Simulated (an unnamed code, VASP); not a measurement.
# Cross-check of IrAu (IrAu in the L11 ordering) between VASP and the unnamed code, part 2 of 2

Wanted: the spread between two codes on one cell, functional and k mesh. The cell is generated by rule, not measured, and may not be a known phase. The cell is taken from a series of runs on this material, whose earlier steps may have relaxed, scaled, displaced or heated it; both programs get it as it stands.

VASP 6.6.1 and the unnamed code.

So far: The starting structure; the unnamed code: zone-centre phonons, PBE.

### Step 3. VASP: zone-centre phonons, PBE

Level of this step: PBE; plane waves and PAW (Au, Ir); invented cell (VASP).

The same cell, functional, mesh and smearing now go to VASP, with its own data sets.

Lines of VASP's logs that name or quote its potential files are left out.

File INCAR:

```
SYSTEM = IrAu
PREC = Accurate
ENCUT = 500
EDIFF = 1E-08
NELM = 120
ISMEAR = 1
SIGMA = 0.2
LREAL = .FALSE.
ALGO = Normal
GGA = PE
NBANDS = 16
LASPH = .TRUE.
LORBIT = 11
LWAVE = .FALSE.
LCHARG = .FALSE.
ISIF = 2
IBRION = 8
GGA_COMPAT = .FALSE.
KPAR = 2
```

File POSCAR:

```
IrAu
1.0
    4.0023306304      2.0015366834      2.0015366834
    2.0015366834      4.0023306304      2.0015366834
    2.0015366834      2.0015366834      4.0023306304
Au Ir
1 1
Direct
    0.0000000000      0.0000000000      0.0000000000
    0.5000000000      0.5000000000      0.5000000000
```

File KPOINTS:

```
Automatic mesh
0
Gamma
6 6 6
0 0 0
```

PAW data sets: Au and Ir (PBE family, release 64).

Launch:

```
$ mpirun -np 2 vasp_std
```

Numbers of over 12 decimals in the logs are rounded to 6 here.

The program printed:

```text
[banner, memory and clock lines left out]
running    2 mpi-ranks, on    1 nodes
 distrk:  each k-point on    1 cores,    2 groups
 distr:  one band on    1 cores,    1 groups

 POSCAR found type information on POSCAR AuIr
 POSCAR found :  2 types and       2 ions
 LDA part: xc-table for (Slater+PW92), standard interpolation
 POSCAR, INCAR and KPOINTS ok, starting setup
 FFT: planning ... GRIDC
 FFT: planning ... GRID_SOFT
 FFT: planning ... GRID
 WAVECAR not read
 entering main loop
       N       E                     dE             d eps       ncg     rms          rms(c)
DAV:   1     0.130040840550E+03    0.13004E+03   -0.97209E+03  1032   0.118E+03
DAV:   2    -0.927734979586E+01   -0.13932E+03   -0.12989E+03  1032   0.284E+02
DAV:   3    -0.121920442228E+02   -0.29147E+01   -0.28895E+01  1408   0.474E+01
DAV:   4    -0.122157300570E+02   -0.23686E-01   -0.23683E-01  1200   0.389E+00
DAV:   5    -0.122162921892E+02   -0.56213E-03   -0.56212E-03  1344   0.621E-01    0.156E+01
DAV:   6    -0.115345193830E+02    0.68177E+00   -0.27247E+00  1184   0.186E+01    0.110E+01
DAV:   7    -0.113909540267E+02    0.14357E+00   -0.13884E+00  1232   0.161E+01    0.474E+00
DAV:   8    -0.113120771247E+02    0.78877E-01   -0.43223E-01  1392   0.841E+00    0.256E+00
DAV:   9    -0.113005859569E+02    0.11491E-01   -0.33862E-02  1216   0.207E+00    0.174E-01
DAV:  10    -0.113004251873E+02    0.16077E-03   -0.11671E-03  1208   0.325E-01    0.686E-02
DAV:  11    -0.113004095871E+02    0.15600E-04   -0.84564E-05  1360   0.717E-02    0.387E-02
DAV:  12    -0.113004091675E+02    0.41958E-06   -0.12554E-05  1312   0.320E-02    0.695E-03
DAV:  13    -0.113004089748E+02    0.19268E-06   -0.10094E-06  1240   0.118E-02    0.225E-03
DAV:  14    -0.113004091291E+02   -0.15426E-06   -0.11204E-07  1224   0.368E-03    0.208E-03
DAV:  15    -0.113004090287E+02    0.10042E-06   -0.21807E-08   896   0.126E-03    0.184E-04
DAV:  16    -0.113004090214E+02    0.72469E-08   -0.11403E-09   672   0.393E-04
   1 F= -.11300409E+02 E0= -.11297731E+02  d E =-.803513E-02
 Linear response reoptimize wavefunctions to high precision
DAV:   1    -0.113004090212E+02    0.18690E-09   -0.14879E-10   712   0.133E-04
DAV:   2    -0.113004090212E+02    0.13415E-10   -0.33730E-11   656   0.639E-05
 Linear response DOF=           2
 Linear response progress:
  Degree of freedom:   1/  2
       N       E                     dE             d eps       ncg     rms          rms(c)
RMM:   1    -0.287099481318E+00   -0.28710E+00   -0.24330E-01  3627   0.376E+00
RMM:   2    -0.282717521939E+00    0.43820E-02   -0.53131E-03  3270   0.644E-01    0.964E-02
RMM:   3    -0.282168894545E+00    0.54863E-03   -0.34391E-04  3592   0.139E-01    0.533E-02
RMM:   4    -0.281823204541E+00    0.34569E-03   -0.45594E-04  3676   0.126E-01    0.149E-02
RMM:   5    -0.281800316479E+00    0.22888E-04   -0.14440E-05  3663   0.305E-02    0.884E-03
RMM:   6    -0.281749366364E+00    0.50950E-04   -0.52360E-07  3641   0.669E-03    0.535E-03
RMM:   7    -0.281686058542E+00    0.63308E-04   -0.77738E-07  3659   0.581E-03    0.183E-03
RMM:   8    -0.281671122411E+00    0.14936E-04   -0.21680E-07  3642   0.284E-03    0.264E-04
RMM:   9    -0.281666244634E+00    0.48778E-05   -0.49757E-09  3780   0.711E-04    0.599E-05
RMM:  10    -0.281665720601E+00    0.52403E-06   -0.72695E-10  3774   0.135E-04    0.496E-05
RMM:  11    -0.281665885601E+00   -0.16500E-06    0.85941E-11  3735   0.557E-05    0.160E-05
RMM:  12    -0.281665988035E+00   -0.10243E-06    0.52890E-10  3810   0.371E-05    0.293E-06
RMM:  13    -0.281665976125E+00    0.11910E-07    0.79711E-10  3727   0.129E-05    0.141E-06
RMM:  14    -0.281665969516E+00    0.66094E-08   -0.29073E-10  2383   0.810E-06    0.475E-07
 first order change of Fermi-energy   0.12404E-02
 force on displaced ion       1 direction 1 :  -6.068  -2.999  -2.999
 Linear response progress:
  Degree of freedom:   2/  2
       N       E                     dE             d eps       ncg     rms          rms(c)
RMM:   1    -0.192022283069E+00   -0.19202E+00   -0.16635E-01  3575   0.252E+00
RMM:   2    -0.187463436366E+00    0.45588E-02   -0.40904E-03  3162   0.527E-01    0.115E-01
RMM:   3    -0.186909524628E+00    0.55391E-03   -0.22319E-04  3487   0.126E-01    0.655E-02
RMM:   4    -0.186507657077E+00    0.40187E-03   -0.49986E-04  3520   0.131E-01    0.139E-02
RMM:   5    -0.186508427528E+00   -0.77045E-06   -0.14256E-05  3668   0.306E-02    0.102E-02
RMM:   6    -0.186473447881E+00    0.34980E-04   -0.13128E-06  3333   0.992E-03    0.577E-03
RMM:   7    -0.186431188821E+00    0.42259E-04   -0.67489E-07  3674   0.505E-03    0.792E-04
RMM:   8    -0.186424608270E+00    0.65806E-05   -0.52440E-08  3674   0.148E-03    0.358E-04
RMM:   9    -0.186422980976E+00    0.16273E-05   -0.29740E-08  3671   0.854E-04    0.197E-04
RMM:  10    -0.186421916963E+00    0.10640E-05    0.18121E-09  3540   0.302E-04    0.370E-05
RMM:  11    -0.186421650303E+00    0.26666E-06    0.14632E-09  3732   0.116E-04    0.174E-05
RMM:  12    -0.186421699330E+00   -0.49027E-07   -0.17628E-09  3611   0.418E-05    0.251E-06
RMM:  13    -0.186421705340E+00   -0.60101E-08   -0.47596E-09  3714   0.112E-05    0.813E-07
 first order change of Fermi-energy  -0.10718E-02
 force on displaced ion       2 direction 1 :  -6.070  -3.000  -3.000
 Linear response finished
```

Parts of OUTCAR (step 3):

```text
ion  position               nearest neighbor table
   1  0.000  0.000  0.000-   2 2.83   2 2.83   2 2.83   2 2.83   2 2.83   2 2.83
   2  0.500  0.500  0.500-   1 2.83   1 2.83   1 2.83   1 2.83   1 2.83   1 2.83

  LATTYP: Found a trigonal (rhomboedric) cell.
 ALAT       =     4.9021371528
 COS(alpha) =     0.8334157975

 Subroutine GETGRP returns: Found 12 space group operations
 (whereof 12 operations were pure point group operations)

The static configuration has the point symmetry D_3d.

 Found     32 irreducible k-points:

   k-points           NKPTS =     32   k-points in BZ     NKDIM =     32   number of bands    NBANDS=     16

   dimension x,y,z NGX =    36 NGY =   36 NGZ =   36
   dimension x,y,z NGXF=    72 NGYF=   72 NGZF=   72

   ENCUT  =  500.0 eV  36.75 Ry    6.06 a.u.   8.94  8.94  8.94*2*pi/ulx,y,z

   NELECT =      20.0000    total number of electrons

 k-points in reciprocal lattice and weights: Automatic mesh
   0.00000000  0.00000000  0.00000000       0.005
   0.16666667 -0.00000000  0.00000000       0.028
   0.33333333 -0.00000000  0.00000000       0.028
   0.50000000  0.00000000  0.00000000       0.014
   0.16666667  0.16666667  0.00000000       0.028
   0.33333333  0.16666667  0.00000000       0.056
   0.50000000  0.16666667 -0.00000000       0.056
  -0.33333333  0.16666667 -0.00000000       0.056
  -0.16666667  0.16666667  0.00000000       0.028
[...]
-0.33333333  0.50000000  0.33333333       0.028
   0.50000000  0.50000000  0.50000000       0.005

 average (electrostatic) potential at core
       1 -64.5714       2 -49.1193

  Total        0.0184484      0.0184484      0.0184484     -0.0281976     -0.0281976     -0.0281976
  in kB        0.9223205      0.9223205      0.9223205     -1.4097258     -1.4097258     -1.4097258
  external PRESSURE =       0.9223205 kB  Pullay stress =       0.0000000 kB

  energy-cutoff  :      500.00
  volume of cell :       32.05
      direct lattice vectors                 reciprocal lattice vectors
     4.002330630  2.001536683  2.001536683     0.374839601 -0.124961991 -0.124961991
     2.001536683  4.002330630  2.001536683    -0.124961991  0.374839601 -0.124961991
     2.001536683  2.001536683  4.002330630    -0.124961991 -0.124961991  0.374839601

 POSITION                                       TOTAL-FORCE (eV/Angst)
 -----------------------------------------------------------------------------------
      0.00000      0.00000      0.00000        -0.000000      0.000000     -0.000000
      4.00270      4.00270      4.00270         0.000000     -0.000000      0.000000
 -----------------------------------------------------------------------------------
    total drift:                                0.000000     -0.000000      0.000000

 Eigenvectors and eigenvalues of the dynamical matrix
 ----------------------------------------------------

   1 f  =    5.506042 THz    34.595481 2PiTHz  183.661785 cm-1    22.771149 meV
             X         Y         Z           dx          dy          dz
      0.000000  0.000000  0.000000     0.405725    0.405725    0.405725
      4.002702  4.002702  4.002702    -0.410756   -0.410756   -0.410756

   2 f  =    2.776934 THz    17.447993 2PiTHz   92.628561 cm-1    11.484473 meV
             X         Y         Z           dx          dy          dz
      0.000000  0.000000  0.000000     0.286872    0.286872   -0.573743
      4.002702  4.002702  4.002702    -0.290467   -0.290467    0.580935

   3 f  =    2.776934 THz    17.447993 2PiTHz   92.628561 cm-1    11.484473 meV
             X         Y         Z           dx          dy          dz
      0.000000  0.000000  0.000000    -0.496876    0.496876    0.000000
      4.002702  4.002702  4.002702     0.503104   -0.503104   -0.000000

   4 f/i=    0.000357 THz     0.002245 2PiTHz    0.011917 cm-1     0.001478 meV
             X         Y         Z           dx          dy          dz
      0.000000  0.000000  0.000000     0.410756    0.410757    0.410756
      4.002702  4.002702  4.002702     0.405725    0.405725    0.405725

   5 f/i=    0.000363 THz     0.002282 2PiTHz    0.012115 cm-1     0.001502 meV
             X         Y         Z           dx          dy          dz
      0.000000  0.000000  0.000000    -0.150183   -0.410910    0.561094
      4.002702  4.002702  4.002702    -0.148324   -0.405823    0.554147

   6 f/i=    0.000363 THz     0.002282 2PiTHz    0.012115 cm-1     0.001502 meV
             X         Y         Z           dx          dy          dz
      0.000000  0.000000  0.000000    -0.561187    0.410656    0.150531
      4.002702  4.002702  4.002702    -0.554239    0.405572    0.148667

 ELASTIC MODULI CONTR FROM IONIC RELAXATION (kBar)
 Direction    XX          YY          ZZ          XY          YZ          ZX
 --------------------------------------------------------------------------------
 XX           0.0000      0.0000      0.0000      0.0000      0.0000      0.0000
 YY           0.0000      0.0000      0.0000      0.0000      0.0000      0.0000
 ZZ           0.0000      0.0000      0.0000      0.0000      0.0000      0.0000
 XY           0.0000      0.0000      0.0000      0.0000      0.0000      0.0000
 YZ           0.0000      0.0000      0.0000      0.0000      0.0000      0.0000
 ZX           0.0000      0.0000      0.0000      0.0000      0.0000      0.0000
 --------------------------------------------------------------------------------
```

The k-mesh is coarse for a metal.

### Step 4. Differences

Known differences besides the potentials themselves: VASP's run holds the zone centre alone; the data sets hold 36 valence electrons in the unnamed code (on its default PAW (the set named soft_2) files) and 20 in VASP; the cutoff is 420 eV in the unnamed code and 500 eV in VASP. Total energies have different zeros and are not compared.

Both answers:

```
                  quantity  unnamed  VASP  difference
optical mode 1 to 2 (cm⁻¹)    92.3   92.6     -0.33 %
     optical mode 3 (cm⁻¹)   183.9  183.7     +0.11 %
```

Modes are paired by rising frequency, not by their patterns, so a pair may set unlike modes beside each other; they are those without the splitting of longitudinal modes.

### Step 5. What came out

| Item | Value |
| --- | --- |
| r.m.s. difference of the optical zone-centre modes, each program's sorted by frequency (zone-centre phonons, PBE) | 0.28 cm⁻¹ |

In words: The r.m.s. difference of the optical zone-centre modes, each program's sorted by frequency is 0.28 cm⁻¹ (zone-centre phonons, PBE). The data sets hold unlike numbers of valence electrons (36 in the unnamed code and 20 in VASP), so part of the differences may come from the potentials. 1 further pair of this series is not shown here. Such differences can come from data sets, numerical settings and the points named under the comparisons, not from the functional's error against experiment.

[Lines on the potential files, build, host, timing and source positions are cut from VASP's logs without a mark.]

[Logs are printed without paths, hosts, clocks, repeated set-up lines and the standing remarks that a program may print on its own settings, such as how far it seeks lower states.]

[Hosts, paths, dates, database ids (printed as entryN), source tags and the programs' standing remarks are cut or masked in the printed files.]

[VASP runs that did not converge can be left out without a line of their own.]
